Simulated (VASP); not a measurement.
Calculation: r2SCAN meta-GGA, VASP's PBE PAW potentials (set 64) (plane waves; VASP).

Input for VASP

INCAR:
```
ALGO=Normal
EDIFF=1E-6
EDIFFG=-0.02
ENCUT=400
IBRION=2
ISIF=3
ISMEAR=0
LASPH=.True.
LCHARG=.False.
LMAXMIX=4
LMIXTAU=.True.
LREAL=.False.
LWAVE=.False.
METAGGA=R2SCAN
NELM=100
NSW=60
PREC=Accurate
SIGMA=0.05
SYSTEM=SnS2
```

File POSCAR:
```
SnS2
1
    3.6552231601    -0.0000000000     0.0000000000
   -1.8276115801     3.1655156407    -0.0000000000
    0.0000000000    -0.0000000000    12.3620706426
Sn S
2 4
Direct
  0.3333330000   0.6666670000   0.6250048656
  0.6666670000   0.3333330000   0.1250048656
  0.6666670000   0.3333330000   0.7438709379
  0.3333330000   0.6666670000   0.2438709379
  1.0000000000   1.0000000000   0.0061241965
  0.0000000000   0.0000000000   0.5061241965
```

**KPOINTS**
```
Automatic
0
G
  6 6 2
0 0 0
```

POTCAR, in this order: Sn_d S (PBE.64 set). Program: vasp_std.

Output

OUTCAR:
```
 ion  position               nearest neighbor table
   1  0.333  0.667  0.625-   3 2.57   3 2.57   3 2.57   6 2.57   6 2.57   6 2.57
   2  0.667  0.333  0.125-   4 2.57   4 2.57   4 2.57   5 2.57   5 2.57   5 2.57
   3  0.667  0.333  0.744-   1 2.57   1 2.57   1 2.57
   4  0.333  0.667  0.244-   2 2.57   2 2.57   2 2.57
   5  0.000  0.000  0.006-   2 2.57   2 2.57   2 2.57
   6  0.000  0.000  0.506-   1 2.57   1 2.57   1 2.57
  LATTYP: Found a hexagonal cell.
 ALAT       =     3.6552231601
 C/A-ratio  =     3.3820289764
 Subroutine PRICEL returns:
 Original cell was already a primitive cell.
 Subroutine GETGRP returns: Found 12 space group operations
The static configuration has the point symmetry C_3v.
 The point group associated with its full space group is C_6v.
The dynamic configuration has the point symmetry C_3v.
 Subroutine INISYM returns: Found 12 space group operations
 Subroutine IBZKPT returns following result:
 Found     14 irreducible k-points:

 Following reciprocal coordinates:
            Coordinates               Weight
  0.000000  0.000000  0.000000      1.000000
  0.166667  0.000000  0.000000      6.000000
  0.333333  0.000000  0.000000      6.000000
  0.500000  0.000000  0.000000      3.000000
  0.166667  0.166667  0.000000      6.000000
  0.333333  0.166667  0.000000     12.000000
  0.333333  0.333333  0.000000      2.000000
  0.000000  0.000000  0.500000      1.000000
  0.166667  0.000000  0.500000      6.000000
  0.333333  0.000000  0.500000      6.000000
  0.500000  0.000000  0.500000      3.000000
  0.166667  0.166667  0.500000      6.000000
  0.333333  0.166667  0.500000     12.000000
  0.333333  0.333333  0.500000      2.000000
   k-points           NKPTS =     14   k-points in BZ     NKDIM =     14   number of bands    NBANDS=     31
   number of dos      NEDOS =    301   number of ions     NIONS =      6
   total plane-waves  NPLWV =  48384
   dimension x,y,z NGX =    24 NGY =   24 NGZ =   84
...
```

OSZICAR:
```
...
DAV:   4    -0.944178112688E+02   -0.33524E+01   -0.33305E+01  1059   0.421E+01
DAV:   5    -0.945300636361E+02   -0.11225E+00   -0.11221E+00  1221   0.746E+00    0.130E+01
DAV:   6    -0.904656317562E+02    0.40644E+01   -0.35853E+00  1223   0.231E+01    0.104E+01
DAV:   7    -0.831045658325E+02    0.73611E+01   -0.17237E+00   990   0.777E+00    0.116E+00
DAV:   8    -0.861845868830E+02   -0.30800E+01   -0.19272E+00   882   0.902E+00    0.221E+00
DAV:   9    -0.846157395231E+02    0.15688E+01   -0.26856E-01   959   0.366E+00    0.124E+00
DAV:  10    -0.841577574569E+02    0.45798E+00   -0.34430E-01   952   0.370E+00    0.347E-01
DAV:  11    -0.840442066549E+02    0.11355E+00   -0.71965E-02   882   0.197E+00    0.367E-01
DAV:  12    -0.843236076614E+02   -0.27940E+00   -0.70764E-02   868   0.168E+00    0.264E-01
DAV:  13    -0.844378773959E+02   -0.11427E+00   -0.50821E-02   994   0.162E+00    0.218E-01
DAV:  14    -0.844456055515E+02   -0.77282E-02   -0.15167E-02  1052   0.854E-01    0.130E-01
DAV:  15    -0.844377673747E+02    0.78382E-02   -0.15705E-02   987   0.834E-01    0.102E-01
DAV:  16    -0.844426192131E+02   -0.48518E-02   -0.89987E-03   924   0.716E-01    0.156E-01
DAV:  17    -0.844478932556E+02   -0.52740E-02   -0.72663E-03   924   0.691E-01    0.149E-01
DAV:  18    -0.844480547836E+02   -0.16153E-03   -0.28610E-04  1138   0.106E-01    0.159E-01
DAV:  19    -0.844479471599E+02    0.10762E-03   -0.38225E-05  1023   0.395E-02    0.146E-01
DAV:  20    -0.844481248291E+02   -0.17767E-03   -0.23466E-04  1040   0.101E-01    0.255E-01
DAV:  21    -0.844479655407E+02    0.15929E-03   -0.61734E-04   989   0.138E-01    0.416E-02
DAV:  22    -0.844480466510E+02   -0.81110E-04   -0.15575E-04  1003   0.591E-02    0.878E-02
DAV:  23    -0.844479387664E+02    0.10788E-03   -0.60274E-05   847   0.487E-02    0.642E-02
DAV:  24    -0.844479705985E+02   -0.31832E-04   -0.21957E-05  1018   0.247E-02    0.347E-02
DAV:  25    -0.844480472036E+02   -0.76605E-04   -0.64057E-06   868   0.187E-02    0.230E-02
DAV:  26    -0.844480280107E+02    0.19193E-04   -0.10758E-05   819   0.228E-02    0.141E-02
DAV:  27    -0.844480416163E+02   -0.13606E-04   -0.12580E-06   665   0.799E-03    0.941E-03
DAV:  28    -0.844480345530E+02    0.70632E-05   -0.12808E-06   693   0.677E-03    0.388E-03
DAV:  29    -0.844480406591E+02   -0.61061E-05   -0.25960E-07   539   0.433E-03    0.247E-03
DAV:  30    -0.844480428874E+02   -0.22283E-05   -0.25999E-07   511   0.303E-03    0.136E-03
DAV:  31    -0.844480456947E+02   -0.28073E-05   -0.12245E-07   518   0.215E-03    0.962E-04
DAV:  32    -0.844480459853E+02   -0.29067E-06   -0.76832E-08   511   0.188E-03
   1 F= -.84448046E+02 E0= -.84448046E+02  d E =-.844480E+02
       N       E                     dE             d eps       ncg     rms          rms(c)
DAV:   1    -0.844949653838E+02   -0.46920E-01   -0.12997E+00  1092   0.140E+01    0.142E+00
DAV:   2    -0.844582048878E+02    0.36760E-01   -0.93034E-02  1147   0.374E+00    0.636E-01
DAV:   3    -0.844489469002E+02    0.92580E-02   -0.29759E-02  1188   0.202E+00    0.192E-01
DAV:   4    -0.844501250692E+02   -0.11782E-02   -0.48832E-03   995   0.561E-01    0.101E-01
DAV:   5    -0.844503700019E+02   -0.24493E-03   -0.18415E-03   910   0.320E-01    0.627E-02
DAV:   6    -0.844512353871E+02   -0.86539E-03   -0.11696E-03   896   0.270E-01    0.328E-02
DAV:   7    -0.844512169004E+02    0.18487E-04   -0.23919E-04   973   0.136E-01    0.130E-02
DAV:   8    -0.844513775166E+02   -0.16062E-03   -0.33323E-05   994   0.491E-02    0.772E-03
DAV:   9    -0.844512711621E+02    0.10635E-03   -0.12908E-05   868   0.292E-02    0.139E-03
DAV:  10    -0.844513256246E+02   -0.54463E-04   -0.16391E-06   658   0.118E-02    0.586E-04
DAV:  11    -0.844512832387E+02    0.42386E-04   -0.61800E-07   595   0.735E-03    0.302E-04
DAV:  12    -0.844513039924E+02   -0.20754E-04   -0.12114E-07   525   0.342E-03    0.212E-04
DAV:  13    -0.844512912745E+02    0.12718E-04   -0.42718E-08   511   0.209E-03    0.156E-04
DAV:  14    -0.844512958679E+02   -0.45934E-05   -0.14265E-08   518   0.118E-03    0.807E-05
DAV:  15    -0.844512938758E+02    0.19921E-05   -0.58177E-09   518   0.677E-04    0.413E-05
DAV:  16    -0.844512940294E+02   -0.15360E-06   -0.24294E-09   518   0.406E-04
   2 F= -.84451294E+02 E0= -.84451294E+02  d E =-.324804E-02
       N       E                     dE             d eps       ncg     rms          rms(c)
DAV:   1    -0.844536149427E+02   -0.23211E-02   -0.60256E-02  1085   0.296E+00    0.310E-01
DAV:   2    -0.844518228767E+02    0.17921E-02   -0.43680E-03  1106   0.821E-01    0.138E-01
DAV:   3    -0.844514973777E+02    0.32550E-03   -0.13969E-03  1204   0.441E-01    0.415E-02
DAV:   4    -0.844514242318E+02    0.73146E-04   -0.22597E-04   994   0.123E-01    0.227E-02
DAV:   5    -0.844515954558E+02   -0.17122E-03   -0.81879E-05   910   0.678E-02    0.139E-02
DAV:   6    -0.844514700127E+02    0.12544E-03   -0.59981E-05   903   0.620E-02    0.697E-03
DAV:   7    -0.844515690195E+02   -0.99007E-04   -0.13568E-05   966   0.317E-02    0.267E-03
DAV:   8    -0.844515384388E+02    0.30581E-04   -0.13292E-06   665   0.991E-03    0.130E-03
DAV:   9    -0.844515691987E+02   -0.30760E-04   -0.69828E-07   567   0.692E-03    0.293E-04
DAV:  10    -0.844515547508E+02    0.14448E-04   -0.11130E-07   525   0.305E-03    0.220E-04
DAV:  11    -0.844515658909E+02   -0.11140E-04   -0.49633E-08   518   0.230E-03    0.811E-05
DAV:  12    -0.844515604017E+02    0.54892E-05   -0.16215E-08   518   0.125E-03    0.643E-05
DAV:  13    -0.844515604753E+02   -0.73638E-07   -0.59324E-09   504   0.645E-04
   3 F= -.84451560E+02 E0= -.84451560E+02  d E =-.351449E-02
       N       E                     dE             d eps       ncg     rms          rms(c)
DAV:   1    -0.844542864279E+02   -0.27260E-02   -0.12616E-01   967   0.222E+00    0.272E-01
DAV:   2    -0.844527450936E+02    0.15413E-02   -0.11024E-02  1142   0.992E-01    0.170E-01
DAV:   3    -0.844524632888E+02    0.28180E-03   -0.12880E-03  1042   0.331E-01    0.750E-02
DAV:   4    -0.844525234181E+02   -0.60129E-04   -0.23223E-04  1141   0.117E-01    0.407E-02
DAV:   5    -0.844524189236E+02    0.10449E-03   -0.53693E-05  1061   0.727E-02    0.162E-02
DAV:   6    -0.844525347701E+02   -0.11585E-03   -0.42898E-05   938   0.498E-02    0.400E-03
DAV:   7    -0.844524963023E+02    0.38468E-04   -0.47958E-06   854   0.170E-02    0.223E-03
DAV:   8    -0.844525176891E+02   -0.21387E-04   -0.15158E-06   595   0.959E-03    0.992E-04
DAV:   9    -0.844525022908E+02    0.15398E-04   -0.46588E-07   567   0.529E-03    0.383E-04
DAV:  10    -0.844525133788E+02   -0.11088E-04   -0.15024E-07   497   0.314E-03    0.371E-04
DAV:  11    -0.844525062647E+02    0.71141E-05   -0.40461E-08   476   0.170E-03    0.124E-04
DAV:  12    -0.844525087805E+02   -0.25159E-05   -0.14521E-08   476   0.101E-03    0.705E-05
DAV:  13    -0.844525077286E+02    0.10520E-05   -0.41300E-09   476   0.531E-04    0.576E-05
DAV:  14    -0.844525073716E+02    0.35702E-06   -0.21145E-09   476   0.380E-04
   4 F= -.84452507E+02 E0= -.84452507E+02  d E =-.946896E-03
       N       E                     dE             d eps       ncg     rms          rms(c)
DAV:   1    -0.844525339837E+02   -0.26255E-04   -0.11359E-03   967   0.212E-01    0.257E-02
DAV:   2    -0.844525216688E+02    0.12315E-04   -0.10075E-04  1159   0.973E-02    0.163E-02
DAV:   3    -0.844525253604E+02   -0.36917E-05   -0.11687E-05  1039   0.316E-02    0.723E-03
DAV:   4    -0.844525157987E+02    0.95617E-05   -0.16890E-06   644   0.111E-02    0.391E-03
DAV:   5    -0.844525243858E+02   -0.85870E-05   -0.88441E-07   525   0.870E-03    0.139E-03
DAV:   6    -0.844525152938E+02    0.90920E-05   -0.47938E-07   490   0.651E-03    0.487E-04
DAV:   7    -0.844525190939E+02   -0.38001E-05   -0.10004E-07   476   0.308E-03    0.211E-04
DAV:   8    -0.844525159681E+02    0.31258E-05   -0.51686E-08   469   0.228E-03    0.132E-04
DAV:   9    -0.844525169365E+02   -0.96840E-06   -0.15349E-08   455   0.124E-03
   5 F= -.84452517E+02 E0= -.84452517E+02  d E =-.956461E-03
```

File OUTCAR:
```
------------------------ aborting loop because EDIFF is reached ----------------------------------------
  FORCE on cell =-STRESS in cart. coord.  units (eV):
  Direction    XX          YY          ZZ          XY          YZ          ZX
  --------------------------------------------------------------------------------------
  Total       -0.0052913     -0.0052913      0.0846624      0.0000000      0.0000000      0.0000000
  in kB       -0.0587644     -0.0587643      0.9402501      0.0000000      0.0000000      0.0000000
  external PRESSURE =       0.2742405 kB  Pullay stress =       0.0000000 kB
  volume of cell :      144.26
      direct lattice vectors                 reciprocal lattice vectors
     3.675377349 -0.000000000  0.000000000     0.272080906  0.157086008  0.000000000
    -1.837688674  3.182969672 -0.000000000     0.000000000  0.314172016  0.000000000
     0.000000000 -0.000000000 12.331707870     0.000000000  0.000000000  0.081091769
 POSITION                                       TOTAL-FORCE (eV/Angst)
 -----------------------------------------------------------------------------------
     -0.00000      2.12198      7.70742         0.000000      0.000000     -0.000108
      1.83769      1.06099      1.54157        -0.000000      0.000000     -0.000108
      1.83769      1.06099      9.16794        -0.000000     -0.000000     -0.013246
     -0.00000      2.12198      3.00208        -0.000000      0.000000     -0.013246
      0.00000     -0.00000      0.08074         0.000000     -0.000000      0.013353
      0.00000     -0.00000      6.24659         0.000000     -0.000000      0.013353
 -----------------------------------------------------------------------------------
    total drift:                                0.000289     -0.000166     -0.000217
  FREE ENERGIE OF THE ION-ELECTRON SYSTEM (eV)
  ---------------------------------------------------
  free  energy   TOTEN  =       -84.4525169365 eV

  energy  without entropy=      -84.4525169365  energy(sigma->0) =      -84.45251694

 reached required accuracy - stopping structural energy minimisation
```
(Selected blocks of OUTCAR.)

File CONTCAR:
```
SnS2
   1.00000000000000
     3.6753773486189893   -0.0000000000003183    0.0000000000000000
    -1.8376886743600460    3.1829696721349090   -0.0000000000000000
     0.0000000000000000   -0.0000000000000000   12.3317078702033527
  Sn              S
     2     4
Direct
     0.3333330000000032    0.6666669999999968    0.6250085527258080
     0.6666669999999968    0.3333330000000032    0.1250085527258081
     0.6666669999999968    0.3333330000000032    0.7434441892058730
     0.3333330000000032    0.6666669999999968    0.2434441892058728
     0.0000000000000000    0.0000000000000000    0.0065472580683120
     0.0000000000000000    0.0000000000000000    0.5065472580683120
```

The structure comes from a computed database's SnS2 entry (P6_3mc); how it stands against other phases isn't given here. This run relaxes it. Symmetry was kept, so distortions that lower it aren't found. The start is the result of an earlier pass.
